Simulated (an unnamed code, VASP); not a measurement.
# Cross-check of MgS between VASP and the unnamed code

Wanted: the spread between two codes on one cell, functional and k mesh. The cell is generated by rule, not measured, and may not be a known phase. The structure shown is the end of the unnamed-code relaxation below.

Calculated with the unnamed code; plane waves, with VASP 6.6.1 beside it; PBE.

The structure was built from a prototype and need not be the compound's stable phase.

## (1) Starting point

The structure is tetragonal, space group I-4m2 (No. 119). The conventional cell has a = 3.854 Å, b = 3.854 Å, c = 6.009 Å, α = 90.00°, β = 90.00°, γ = 90.00°. Mg has 4 S at 2.44 Å nearest. S has 4 Mg at 2.44 Å nearest. Farther neighbours and most contacts between anions are not listed.

## (2) the unnamed code: relaxation, PBE

The unnamed code runs on its default PAW (the set named soft_2) files.

This run makes the geometry at which the two programs are then compared.

The input, input.yaml:

```yaml
crystal:
  lattice:
    - [3.854, 0.0, 0.0]
    - [0.0, 3.854, 0.0]
    - [0.0, 0.0, 5.8747346514]
  atoms:
    - { symbol: Mg, position: [0.0, 0.0, 0.0] }
    - { symbol: S, position: [0.5, 0.0, 0.25] }
    - { symbol: Mg, position: [0.5, 0.5, 0.5] }
    - { symbol: S, position: [0.0, 0.5, 0.75] }
kpoints:
  mp_grid: { grid: [6, 6, 4] }
scf:
  occupations: { method: fixed }
  max_iter: 120
hamiltonian:
  xc: pbe
output: {}
relax:
  f_tol: 0.01
  max_steps: 40
  cell: { fix: [a, b, angles] }
```

Started as:

```bash
$ dft run input.yaml --threads 4 --pin off --max-ram 10240MiB --backend cpu --events-out ev --progress --plain --runs-dir out
```

Numbers of over 12 decimals in the logs are rounded to 6 here.

Log:

```text
Engine: dft, aarch64-unknown-linux-gnu
Pseudopotentials: kind: paw
Pseudopotential: Mg, paw, valence charge 10, recommended cutoff 420 eV (normal), Mg.paw
Pseudopotential: S, paw, valence charge 6, recommended cutoff 420 eV (normal), S.paw
Functional definition: PBE
  parameter kappa = 0.804
  parameter beta = 0.066725
  exchange = pbe_x(kappa = kappa, mu = beta*pi^2/3)
  correlation = pbe_c(beta = beta)
Crystal: 4 atoms, lattice volume = 87.259 Å³
Basis set: ecut = 420 eV, 1739 PW (Γ), exchange–correlation on 54×54×80 points (8 copies of the dense FFT grid, shifted against one another)
Bands: 20, of which v1, the nominal top of the filled ones, is band 16 counted from 1 (15 counted from 0)
Symmetry: 16 space group operations
Space group: I-4m2 (ITA 119), of the structure as read, at distance tolerance 4.4e-5 Å
k-points: 30 of 144 (time reversal used)
Non-local potential: Mg, projectors of the file, l = 0: 3, l = 1: 2, l = 2: 1
Non-local potential: S, projectors of the file, l = 0: 2, l = 1: 2, l = 2: 2
PAW form: soft (Blöchl's): semilocal exchange-correlation on the pseudo side does not see the compensation charge
PAW one-centre angular grid: Mg, 110 points (default); XC on 64 Gauss nodes
PAW one-centre angular grid: S, 110 points (default); XC on 64 Gauss nodes
Initial density: superposition of atomic densities (neutral atoms: chi_scale 0, normalization atom), corrected by the library's trained network
Initial wavefunctions: pseudopotential atomic-orbital guess
Functional: x = pbe(κ = 0.804, μ = 0.219515), c = pbe(β = 0.066725)
SCF iter   1: F=—  HF=-5657.365390 eV  |F-HF|=—  |Δ(HF+E_count)|=         —  Δρ=5.32e-4  dr2=1.52e-4  ethr=1.77e-3  ⟨swp⟩=5.1  Hψ=2568  notcnv=0  defer=58
preconditioner: auto → Resta (q_TF=auto, 2.308 Å⁻¹)  ε∞=3.6  [insulator: Δε(μ)=3.546 eV  Ē_g=9.940 eV  n_scr=20 (ndim 8)  ℏωp=15.9 eV  f_vac=0.012  ε∞_Penn≈3.6]
SCF iter   2: F=—  HF=-5657.362746 eV  |F-HF|=—  |Δ(HF+E_count)|=   2.64e-3  Δρ=2.99e-4  dr2=7.27e-5  ethr=4.75e-7  ⟨swp⟩=2.9  Hψ=1470  notcnv=0  defer=60
SCF iter   3: F=—  HF=-5657.362831 eV  |F-HF|=—  |Δ(HF+E_count)|=   8.48e-5  Δρ=1.75e-4  dr2=2.54e-5  ethr=2.27e-7  ⟨swp⟩=2.5  Hψ=962  notcnv=0  defer=58
SCF iter   4: F=—  HF=-5657.362884 eV  |F-HF|=—  |Δ(HF+E_count)|=   5.34e-5  Δρ=6.16e-5  dr2=3.32e-6  ethr=7.92e-8  ⟨swp⟩=2.0  Hψ=1080  notcnv=0  defer=60
SCF iter   5: F=—  HF=-5657.362885 eV  |F-HF|=—  |Δ(HF+E_count)|=   4.53e-7  Δρ=2.25e-5  dr2=3.64e-7  ethr=1.04e-8  ⟨swp⟩=2.6  Hψ=926  notcnv=0  defer=60
SCF iter   6: F=-5657.362885 eV  HF=-5657.362885 eV  |F-HF|=3.08e-8  |Δ(HF+E_count)|=   3.81e-8  Δρ=7.53e-6  dr2=5.81e-8  ethr=3.13e-10  ⟨swp⟩=4.0  Hψ=1920  notcnv=0
SCF 1 converged in 6 iterations: F = -5657.362885 eV  dr2 = 5.81e-8
  greatest PAW one-centre occupation: 1.000 electrons in one spin orbital (limit 2), on the Mg atom at site 2 (counted from 0), in its partial waves of l = 0
relax step   1: F+E_penalty+E_count = -5657.36288484 eV  Δ(F+E_penalty+E_count) = +0.000e0 eV  max|allowed force component| = 1.735e-17 eV/Å  Δτ_max = 0.0000 Å  P = +3.429 GPa  Ω = 87.259 Å³  fix = [a, b, alpha, beta, gamma]  reactions: a +4.034, b +4.034 GPa  (6 SCF iters, dr2 threshold 1.00e-7 eV, accepted)
[...]
relax step   2: F+E_penalty+E_count = -5657.37499509 eV  Δ(F+E_penalty+E_count) = -1.211e-2 eV  max|allowed force component| = 9.199e-17 eV/Å  Δτ_max = 0.0000 Å  P = +2.362 GPa  Ω = 88.564 Å³  energy of the carried Pulay correction = -3.338e-5 eV  fix = [a, b, alpha, beta, gamma]  reactions: a +3.159, b +3.159 GPa  (5 SCF iters, dr2 threshold 4.00e-7 eV, accepted)
[...]
relax step   3: F+E_penalty+E_count = -5657.37666510 eV  Δ(F+E_penalty+E_count) = -1.670e-3 eV  max|allowed force component| = 4.358e-17 eV/Å  Δτ_max = 0.0000 Å  P = +1.824 GPa  Ω = 89.256 Å³  energy of the carried Pulay correction = -5.091e-5 eV  fix = [a, b, alpha, beta, gamma]  reactions: a +2.729, b +2.729 GPa  (4 SCF iters, dr2 threshold 4.00e-7 eV, accepted)
[...]
relax step   4: F+E_penalty+E_count = -5657.37672020 eV  Δ(F+E_penalty+E_count) = -5.510e-5 eV  max|allowed force component| = 4.478e-17 eV/Å  Δτ_max = 0.0000 Å  P = +1.824 GPa  Ω = 89.256 Å³  fix = [a, b, alpha, beta, gamma]  reactions: a +2.729, b +2.729 GPa  stress off target by 1.43e-2 GPa on what of the cell is left free  SCF on the basis re-selected at this cell (its energy is not comparable with the rows above)  (5 SCF iters)
basis re-selected at this cell: Δ(F+E_penalty+E_count) = -5.510e-5 eV, ΔP = +0.001 GPa vs the last step (what re-selecting the basis moved, of the pressure what is left beyond the Pulay correction that the steps carried, after the strain that the cell walked since its last selection, with what the two solves' SCF thresholds leave and, on support functions, any second-order correction that the steps lacked; it is no measure of the basis error at this ecutwfc). The dense FFT grid was sized anew with the basis: this SCF ran on 27×27×45 points, the steps before it on 27×27×40, so part of this shift can come from that change (see relax.cell in the input reference). [rest of the remark cut]
SCF converged after 5 iterations
Free energy (F): -5657.376720 eV
Harris-Foulkes:  -5657.376720 eV  (|F-HF|=1.10e-10)
Internal energy: -5657.376720 eV  (E = F + TS)
E sigma→0 (E₀):  -5657.376720 eV
Fermi energy:    3.408686 eV
--- Per-component energies (eV) ---
  E_band       = -735.004400
  E_kinetic    = 368.767080
  E_local      = -3748.009946  (includes V_loc(G=0)·N_el)
  E_nonlocal   = 247.230473
  E_hartree    = 1357.574240
  E_xc         = -254.443180
  E_vxc        = -252.536911  (∫ρ·V_xc dr)
  E_paw        = -1785.422043  (= ΣΔE_a)
  E_vpaw       = -65.603594  (= ΣTr[D̂ρ^β])
  E_aug_tail   = -0.000005  (compensation charges beyond the density's cutoff)
  E_ewald      = -1843.073340
  E_smearing   = -0.000000  (= −TS)
  E_closure    = 0.000000  (closes the sum)
  Σ components = -5657.376720   (vs F -5657.376720, Δ=0.00e0)
--- Forces (eV/Å), atoms counted from 1 ---
  atom   1  Mg     0.00000000     0.00000000     0.00000000
  atom   2  S     -0.00000000    -0.00000000    -0.00000000
  atom   3  Mg     0.00000000     0.00000000     0.00000000
  atom   4  S     -0.00000000    -0.00000000    -0.00000000
  max |Σ_I F_I| component: 8.80e-17 eV/Å
--- Stress (GPa, compression-positive) ---
        2.728932       0.000000       0.000000
        0.000000       2.728932       0.000000
        0.000000       0.000000       0.014346
  P = ⅓ Tr σ = 1.8241 GPa (18.241 kbar)
--- Relaxed structure (3 steps of the walk, 3 accepted, 1 SCFs on fresh bases) ---
  F+E_penalty+E_count = -5657.37672020 eV   max|allowed force component| = 4.478e-17 eV/Å   (the final SCF, on the basis selected at the relaxed cell)
  cell:  # Å, volume = 89.2565 Å³
    - [3.854, 0.0, 0]
    - [0.0, 3.854, 0]
    - [0, 0, 6.009196]
  atoms:
    - { symbol: Mg, position: [0, 0, 0] }
    - { symbol: S, position: [0.5, 0, 0.25] }
    - { symbol: Mg, position: [0.5, 0.5, 0.5] }
    - { symbol: S, position: [0, 0.5, 0.75] }
```

The job ended after 3.9 s (4 threads of Arm Neoverse V2, shared host; peak memory 0.46 GiB).

## (3) VASP: single point, PBE

The same cell, functional and mesh now go to VASP, with its own data sets.

Lines of VASP's logs that name or quote its potential files are left out.

The input, INCAR:

```
ALGO = Normal ; EDIFF = 1E-7
ENCUT = 520 ; GGA = PE
ISIF = 2 ; ISMEAR = 0
LASPH = True ; LCHARG = False
LREAL = False ; LWAVE = False
NBANDS = 16 ; NELM = 60
PREC = Accurate ; SIGMA = 0.01
```

The input, POSCAR:

```
MgS
1.0
    3.8540000000      0.0000000000      0.0000000000
    0.0000000000      3.8540000000      0.0000000000
    0.0000000000      0.0000000000      6.0091963223
Mg S
2 2
Direct
    0.0000000000      0.0000000000      0.0000000000
    0.5000000000      0.5000000000      0.5000000000
    0.5000000000      0.0000000000      0.2500000000
    0.0000000000      0.5000000000      0.7500000000
```

The input, KPOINTS:

```
k-points
0
Gamma
  6 6 4
```

Potentials, in the order of the species: Mg and S (PBE family, release 64).

Started as:

```bash
$ mpirun -np 1 vasp_std > vasp.out
```

Log:

```text
[banner, memory and clock lines left out]
POSCAR found type information on POSCAR MgS
 POSCAR found :  2 types and       4 ions
 LDA part: xc-table for (Slater+PW92), standard interpolation
 POSCAR, INCAR and KPOINTS ok, starting setup
 FFT: planning ... GRIDC
 FFT: planning ... GRID_SOFT
 FFT: planning ... GRID
 WAVECAR not read
 entering main loop
N       E                     dE             d eps       ncg     rms          rms(c)
DAV:   1     0.610170339648E+02    0.61017E+02   -0.60470E+03   960   0.805E+02
DAV:   2    -0.120995621896E+02   -0.73117E+02   -0.67299E+02  1416   0.136E+02
DAV:   3    -0.178555672486E+02   -0.57560E+01   -0.57378E+01  1344   0.418E+01
DAV:   4    -0.179214509306E+02   -0.65884E-01   -0.65879E-01  1136   0.549E+00
DAV:   5    -0.179226473847E+02   -0.11965E-02   -0.11964E-02  1312   0.746E-01    0.579E+00
DAV:   6    -0.169401533647E+02    0.98249E+00   -0.15071E+00   984   0.566E+00    0.448E+00
DAV:   7    -0.168684489933E+02    0.71704E-01   -0.38802E-01  1088   0.291E+00    0.334E+00
DAV:   8    -0.168849307516E+02   -0.16482E-01   -0.38764E-02  1008   0.135E+00    0.217E+00
DAV:   9    -0.168824582134E+02    0.24725E-02   -0.44193E-03  1136   0.456E-01    0.485E-01
DAV:  10    -0.168828746192E+02   -0.41641E-03   -0.17014E-03  1120   0.188E-01    0.102E-01
DAV:  11    -0.168829091936E+02   -0.34574E-04   -0.14619E-04  1096   0.657E-02    0.561E-02
DAV:  12    -0.168829147165E+02   -0.55230E-05   -0.17884E-05  1176   0.222E-02    0.512E-03
DAV:  13    -0.168829153329E+02   -0.61638E-06   -0.63976E-07  1128   0.435E-03    0.112E-03
DAV:  14    -0.168829152661E+02    0.66769E-07   -0.40424E-08   912   0.117E-03
   1 F= -.16882915E+02 E0= -.16882915E+02  d E =-.104361E-45
```

OUTCAR, selected parts (step 3):

```text
 ion  position               nearest neighbor table
   1  0.000  0.000  0.000-   3 2.44   4 2.44   4 2.44   3 2.44
   2  0.500  0.500  0.500-   3 2.44   4 2.44   3 2.44   4 2.44
   3  0.500  0.000  0.250-   1 2.44   2 2.44   2 2.44   1 2.44
   4  0.000  0.500  0.750-   1 2.44   2 2.44   1 2.44   2 2.44

   2 primitive cells build up your supercell.

   2 primitive cells build up your supercell.

----------------------------------------------------------------------------------------

  volume of cell :      44.6282

  direct lattice vectors                    reciprocal lattice vectors
     1.927000000 -1.927000000 -3.004598161     0.259470680  0.000000000 -0.166411604
    -1.927000000  1.927000000 -3.004598161    -0.000000000  0.259470680 -0.166411604
     1.927000000  1.927000000  3.004598161     0.259470680  0.259470680  0.000000000

 Following reciprocal coordinates:
            Coordinates               Weight
  0.000000  0.000000  0.000000      1.000000
  0.166667  0.000000  0.000000      4.000000
  0.333333  0.000000  0.000000      4.000000
  0.500000  0.000000  0.000000      2.000000
  0.166667  0.166667  0.000000      4.000000
  0.333333  0.166667  0.000000      8.000000
  0.500000  0.166667  0.000000      4.000000
  0.333333  0.333333  0.000000      4.000000
  0.500000  0.333333  0.000000      4.000000
  0.500000  0.500000  0.000000      1.000000
  0.000000  0.000000  0.250000      2.000000
  0.166667  0.000000  0.250000      8.000000
[...]
13       9.2453      0.00000
     14       9.6773      0.00000
     15       9.7204      0.00000
     16      10.6919      0.00000

 k-point    13 :       0.3333    0.0000    0.2500
  band No.  band energies     occupation
      1      -9.6739      2.00000
      2      -9.3567      2.00000
      3      -1.6818      2.00000
      4      -1.1825      2.00000
      5      -0.2832      2.00000
      6       0.6457      2.00000
      7       0.8895      2.00000
      8       1.2083      2.00000
      9       6.3388      0.00000
     10       7.1094      0.00000
     11       7.9246      0.00000
     12       8.8227      0.00000
     13       9.3076      0.00000
     14       9.6460      0.00000
     15      10.0046      0.00000
     16      10.3434      0.00000

 k-point    14 :       0.5000    0.0000    0.2500
  band No.  band energies     occupation
      1      -9.4323      2.00000
      2      -9.4323      2.00000
      3      -1.7577      2.00000
      4      -1.7577      2.00000
      5       0.1439      2.00000
      6       0.1439      2.00000
      7       1.1163      2.00000
      8       1.1163      2.00000
      9       6.8374      0.00000
     10       6.8374      0.00000
     11       8.2772      0.00000
     12       8.2772      0.00000
     13       9.6608      0.00000
     14       9.6608      0.00000
     15       9.6825      0.00000
     16       9.6825      0.00000

 k-point    15 :       0.1667    0.1667    0.2500
  band No.  band energies     occupation
      1      -9.8282      2.00000
      2      -9.3693      2.00000
      3      -1.4859      2.00000
      4      -0.3751      2.00000
      5      -0.0299      2.00000
      6       0.3002      2.00000
      7       0.7073      2.00000
      8       0.9627      2.00000
      9       6.4351      0.00000
     10       6.8144      0.00000
     11       8.6079      0.00000
     12       8.7037      0.00000
     13       9.0270      0.00000
     14       9.0663      0.00000
     15       9.9465      0.00000
     16      10.5244      0.00000

 [... further k-points ...]

------------------------ aborting loop because EDIFF is reached ----------------------------------------

  FORCE on cell =-STRESS in cart. coord.  units (eV):
  Direction    XX          YY          ZZ          XY          YZ          ZX
  --------------------------------------------------------------------------------------
  augment   -34.09533   -34.09533   -33.92829     0.00000     0.00000     0.00000
  -------------------------------------------------------------------------------------
  Total        1.4404841      1.4404841     -0.0847969      0.0000000      0.0000000      0.0000000
  in kB       25.8570659     25.8570659     -1.5221262      0.0000000      0.0000000      0.0000000
  external PRESSURE =      16.7306685 kB  Pullay stress =       0.0000000 kB

 VOLUME and BASIS-vectors are now :
 -----------------------------------------------------------------------------
  energy-cutoff  :      520.00
  volume of cell :       89.26
      direct lattice vectors                 reciprocal lattice vectors
     3.854000000  0.000000000  0.000000000     0.259470680  0.000000000  0.000000000
     0.000000000  3.854000000  0.000000000     0.000000000  0.259470680  0.000000000
     0.000000000  0.000000000  6.009196322     0.000000000  0.000000000  0.166411604

 POSITION                                       TOTAL-FORCE (eV/Angst)
 -----------------------------------------------------------------------------------
      0.00000      0.00000      0.00000         0.000000     -0.000000      0.000000
      1.92700      1.92700      3.00460         0.000000     -0.000000     -0.000000
      1.92700      0.00000      1.50230        -0.000000      0.000000      0.000000
      0.00000      1.92700      4.50690         0.000000      0.000000     -0.000000
 -----------------------------------------------------------------------------------
    total drift:                                0.000000     -0.000000     -0.000000

  FREE ENERGIE OF THE ION-ELECTRON SYSTEM (eV)
  ---------------------------------------------------
  free  energy   TOTEN  =       -16.8829152661 eV

  energy  without entropy=      -16.8829152661  energy(sigma->0) =      -16.88291527

[... 9 further parts left out ...]
```

The run ends at a pressure of 1.67 GPa.

## (4) Comparison

Known differences besides the potentials themselves: fixed occupations in the unnamed code, narrow Gaussian smearing in VASP; the data sets hold 32 valence electrons in the unnamed code (on its default PAW (the set named soft_2) files) and 16 in VASP; the cutoff is 420 eV in the unnamed code and 520 eV in VASP; the unnamed code's pressure holds a Pulay correction, VASP's none. Total energies have different zeros and are not compared.

The two programs side by side:

| quantity | unnamed code | VASP | difference |
| --- | --- | --- | --- |
| pressure (GPa) | 1.82 | 1.67 | +0.15 |
| gap on the k mesh (eV) | 3.378 | 3.370 | +0.007 |

A gap on the mesh is an upper bound, since the band edges may lie between its points.

## (5) Summary of results

```json
{
  "difference in gap on the k mesh (single point, PBE)": "0.0071 eV"
}
```

**Reading.** The difference in gap on the k mesh is 0.0071 eV (single point, PBE), within the 0.08 eV picked in this series as the mark of a large difference. The data sets hold unlike numbers of valence electrons (32 in the unnamed code and 16 in VASP), so part of the differences may come from the potentials. 1 further pair of this series is not shown here. Such differences can come from data sets, numerical settings and the points named under the comparisons, not from the functional's error against experiment.

[Lines on the potential files, build, host, timing and source positions are cut from VASP's logs without a mark.]

[Logs are printed without paths, hosts, clocks, repeated set-up lines and the standing remarks that a program may print on its own settings, such as how far it seeks lower states.]

[Hosts, paths, dates, database ids (printed as entryN), source tags and the programs' standing remarks are cut or masked in the printed files.]

[VASP runs that did not converge can be left out without a line of their own.]
